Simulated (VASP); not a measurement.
Method: modified Becke-Johnson potential (mBJ), VASP's LDA PAW potentials (set 64) (plane waves; VASP 6.6.1).

VASP input:

File POSCAR:
```
Sn
4.7562880
  1.0000000106   0.0000000000   0.0000000000
  0.0000000000   1.0000000106   0.0000000000
  0.0000000000   0.0000000000   1.2960248402
Sn
4
Direct
  0.0000000000   0.0000000000   0.0000000000
  0.5000000000   0.0000000000   0.2500000000
  0.5000000000   0.5000000000   0.5000000000
  0.0000000000   0.5000000000   0.7500000000
```

**KPOINTS_OPT**
```
k-points along high-symmetry lines
15
Line-mode
Reciprocal
  0.000000   0.000000   0.000000 ! GAMMA
  0.500000   0.500000   0.000000 ! S

  0.000000   0.000000   0.000000 ! GAMMA
  0.000000   0.000000   0.500000 ! Z

  0.000000   0.000000   0.000000 ! GAMMA
  0.500000   0.000000   0.000000 ! X

  0.000000   0.000000   0.000000 ! GAMMA
  0.000000   0.500000   0.000000 ! Y

  0.000000   0.000000   0.000000 ! GAMMA
  0.500000   0.000000   0.500000 ! U

  0.000000   0.000000   0.000000 ! GAMMA
  0.000000   0.500000   0.500000 ! T

  0.500000   0.500000   0.000000 ! S
  0.500000   0.500000   0.500000 ! R

  0.000000   0.000000   0.500000 ! Z
  0.500000   0.500000   0.500000 ! R
```

### KPOINTS
```
Automatic mesh
0
Gamma
5 5 4
0 0 0
```

**INCAR**
```
# general
SYSTEM   =  Sn
PREC     =  Accurate
ENCUT    =  400
LREAL    =  F   # projection in real space or not
LASPH    =  T   # aspherical one-centre terms

# electronic loop
EDIFF    =  1E-6
NELM     =  200
ALGO     =  Normal
LMAXMIX  =  4
LMIXTAU  =  T

# smearing
ISMEAR   =  0
SIGMA    =  0.05   # width (eV)

# functional
METAGGA  =  MBJ

# ions
ISIF     =  0

# output
LWAVE    =  F
LCHARG   =  F
LORBIT   =  11   # lm-projected
```

POTCAR, in this order: Sn_d (LDA.64 set). Program: vasp_std. Read from the step before: WAVECAR.

The run wrote:

OSZICAR:
```
       N       E                     dE             d eps       ncg     rms          rms(c)
DAV:   1    -0.316768730188E+03   -0.31677E+03   -0.33807E+00  1598   0.209E+01    0.175E+00
DAV:   2    -0.316975546686E+03   -0.20682E+00   -0.15210E+00  1188   0.728E+00    0.218E+00
DAV:   3    -0.316817322256E+03    0.15822E+00   -0.92337E-02  1708   0.182E+00    0.202E+00
DAV:   4    -0.315847428403E+03    0.96989E+00   -0.79051E-01  1358   0.702E+00    0.490E-01
DAV:   5    -0.315877896607E+03   -0.30468E-01   -0.52189E-01  1275   0.572E+00    0.466E-01
DAV:   6    -0.315590986576E+03    0.28691E+00   -0.10655E-01  1195   0.272E+00    0.227E-01
DAV:   7    -0.315605519830E+03   -0.14533E-01   -0.31930E-03  1267   0.487E-01    0.185E-01
DAV:   8    -0.315601064191E+03    0.44556E-02   -0.15819E-04  2029   0.639E-02    0.185E-01
DAV:   9    -0.315568640524E+03    0.32424E-01   -0.85926E-04  1373   0.305E-01    0.234E-01
DAV:  10    -0.315570203612E+03   -0.15631E-02   -0.41794E-04  1216   0.122E-01    0.268E-01
DAV:  11    -0.315587951753E+03   -0.17748E-01   -0.13587E-02  1412   0.118E+00    0.108E-01
DAV:  12    -0.315580136648E+03    0.78151E-02   -0.13800E-03  1214   0.363E-01    0.851E-02
DAV:  13    -0.315585819823E+03   -0.56832E-02   -0.15596E-04  1918   0.689E-02    0.104E-01
DAV:  14    -0.315564537435E+03    0.21282E-01   -0.19518E-04  1203   0.127E-01    0.737E-02
DAV:  15    -0.315554025380E+03    0.10512E-01   -0.26858E-04  1248   0.777E-02    0.408E-02
DAV:  16    -0.315557450811E+03   -0.34254E-02   -0.23141E-04  1201   0.725E-02    0.257E-02
DAV:  17    -0.315558869834E+03   -0.14190E-02   -0.12737E-05  1387   0.345E-02    0.317E-02
DAV:  18    -0.315558106437E+03    0.76340E-03   -0.12048E-05   931   0.186E-02    0.242E-02
DAV:  19    -0.315555269509E+03    0.28369E-02   -0.35976E-05  1592   0.645E-02    0.939E-03
DAV:  20    -0.315553168352E+03    0.21012E-02   -0.78942E-06  1478   0.307E-02    0.538E-03
DAV:  21    -0.315552732162E+03    0.43619E-03   -0.76902E-07   732   0.927E-03    0.365E-03
DAV:  22    -0.315553153608E+03   -0.42145E-03   -0.30826E-07   599   0.399E-03    0.278E-03
DAV:  23    -0.315553123248E+03    0.30361E-04   -0.96519E-07   688   0.117E-02    0.993E-04
DAV:  24    -0.315553246982E+03   -0.12373E-03   -0.34221E-07   597   0.391E-03    0.634E-04
DAV:  25    -0.315553234261E+03    0.12722E-04   -0.15259E-07   597   0.238E-03    0.639E-04
DAV:  26    -0.315553123342E+03    0.11092E-03   -0.12508E-07   597   0.274E-03    0.269E-04
DAV:  27    -0.315553108157E+03    0.15185E-04   -0.65171E-08   594   0.149E-03    0.174E-04
DAV:  28    -0.315553110379E+03   -0.22222E-05   -0.37608E-08   594   0.103E-03    0.162E-04
DAV:  29    -0.315553130111E+03   -0.19732E-04   -0.28501E-08   594   0.767E-04    0.952E-05
DAV:  30    -0.315553143377E+03   -0.13266E-04   -0.20412E-08   594   0.640E-04    0.710E-05
DAV:  31    -0.315553111646E+03    0.31730E-04   -0.10758E-08   594   0.494E-04    0.392E-05
DAV:  32    -0.315553096306E+03    0.15341E-04   -0.62560E-09   594   0.350E-04    0.248E-05
DAV:  33    -0.315553100677E+03   -0.43714E-05   -0.38244E-09   594   0.291E-04    0.285E-05
DAV:  34    -0.315553105054E+03   -0.43770E-05   -0.23112E-09   594   0.221E-04    0.301E-05
DAV:  35    -0.315553100330E+03    0.47243E-05   -0.14475E-09   594   0.169E-04    0.257E-05
DAV:  36    -0.315553101840E+03   -0.15099E-05   -0.90539E-10   594   0.141E-04    0.210E-05
DAV:  37    -0.315553106059E+03   -0.42195E-05   -0.57169E-10   594   0.110E-04    0.199E-05
DAV:  38    -0.315553110575E+03   -0.45152E-05   -0.33998E-10   594   0.913E-05    0.140E-05
DAV:  39    -0.315553118925E+03   -0.83506E-05   -0.19799E-10   594   0.114E-04    0.113E-05
DAV:  40    -0.315553116096E+03    0.28296E-05   -0.12772E-10   594   0.510E-05    0.805E-06
DAV:  41    -0.315553118291E+03   -0.21950E-05   -0.74867E-11   594   0.454E-05    0.755E-06
DAV:  42    -0.315553118140E+03    0.15063E-06   -0.47987E-11   594   0.299E-05
   1 F= -.31555312E+03 E0= -.31555312E+03  d E =-.417067E-16
       N       E                     dE             ncg
       N       E                     dE             ncg
       N       E                     dE             ncg
       N       E                     dE             ncg
       N       E                     dE             ncg
       N       E                     dE             ncg
       N       E                     dE             ncg
```

OUTCAR:
```
------------------------ aborting loop because EDIFF is reached ----------------------------------------
  volume of cell :      139.45
      direct lattice vectors                 reciprocal lattice vectors
     4.756288051  0.000000000  0.000000000     0.210247989  0.000000000  0.000000000
     0.000000000  4.756288051  0.000000000     0.000000000  0.210247989  0.000000000
     0.000000000  0.000000000  6.164267395     0.000000000  0.000000000  0.162225279
 POSITION                                       TOTAL-FORCE (eV/Angst)
 -----------------------------------------------------------------------------------
      0.00000      0.00000      0.00000         0.000000      0.000000     -0.000000
      2.37814      0.00000      1.54107        -0.000000      0.000000      0.000000
      2.37814      2.37814      3.08213         0.000000     -0.000000     -0.000000
      0.00000      2.37814      4.62320        -0.000000     -0.000000     -0.000000
 -----------------------------------------------------------------------------------
    total drift:                                0.000000      0.000000     -0.000000
  FREE ENERGIE OF THE ION-ELECTRON SYSTEM (eV)
  ---------------------------------------------------
  free  energy   TOTEN  =      -315.5531181401 eV

  energy  without entropy=     -315.5531181401  energy(sigma->0) =     -315.55311814

     CMBJ =    1.0000

     CMBJA=   -0.0120

     CMBJB=    1.0230

     CMBJE=    0.5000

    CMBJ =    1.1938

 total charge

# of ion       s       p       d       tot
------------------------------------------
    1        1.052   1.229   9.959  12.240
    2        1.052   1.229   9.959  12.240
    3        1.052   1.229   9.959  12.240
    4        1.052   1.229   9.959  12.240
--------------------------------------------------
tot          4.209   4.914  39.836  48.960
```
(Selected blocks of OUTCAR.)

OUTCAR:
```
 val. band max:        5.3120251698   @ k =   0.0000   0.0000   0.0000

 cond. band min:       5.8725962629   @ k =   0.0000   0.0000   0.0000


 Fermi energy:         5.6006138820

 k-point     1 :       0.0000    0.0000    0.0000
  band No.  band energies     occupation
      1     -16.7871      2.00000
      2     -16.7871      2.00000
      3     -16.7801      2.00000
      4     -16.7505      2.00000
      5     -16.7505      2.00000
      6     -16.6767      2.00000
      7     -16.6730      2.00000
      8     -16.6478      2.00000
      9     -16.6478      2.00000
     10     -16.5212      2.00000
     11     -16.5212      2.00000
     12     -16.5051      2.00000
     13     -16.5051      2.00000
     14     -16.4441      2.00000
     15     -16.4441      2.00000
     16     -16.4226      2.00000
     17     -16.3924      2.00000
     18     -16.3858      2.00000
     19     -16.3858      2.00000
     20     -16.3748      2.00000
     21      -4.8891      2.00000
     22      -1.6676      2.00000
     23      -1.6676      2.00000
     24       2.8018      2.00000
     25       2.8018      2.00000
     26       5.0507      2.00000
     27       5.3120      2.00000
     28       5.3120      2.00000
     29       5.8726      0.00000
     30       6.3061      0.00000
     31       6.3061      0.00000
     32       7.5287      0.00000
     33       7.8641      0.00000

 k-point     2 :       0.2000    0.0000    0.0000
  band No.  band energies     occupation
      1     -16.8120      2.00000
      2     -16.7906      2.00000
      3     -16.7875      2.00000
      4     -16.7634      2.00000
      5     -16.7536      2.00000
      6     -16.6573      2.00000
      7     -16.6504      2.00000
      8     -16.6495      2.00000
      9     -16.5935      2.00000
     10     -16.5582      2.00000
     11     -16.5322      2.00000
     12     -16.5166      2.00000
     13     -16.5053      2.00000
     14     -16.4715      2.00000
     15     -16.4559      2.00000
...
```

mBJ is a potential without an energy functional, so only the levels count. Unless said otherwise, spin-orbit coupling is left out, though it shifts the bands of the heavy elements here.

The compound is Sn in the diamond structure, grey tin, stable below 13 °C. This cell is a film held at an in-plane strain of +3 % and +3 %. The band edges printed above come from the coarse 5×5×4 mesh alone and only seem to leave a gap: with the k-points along the high-symmetry lines included, the gap is zero and the film is metallic at this level.
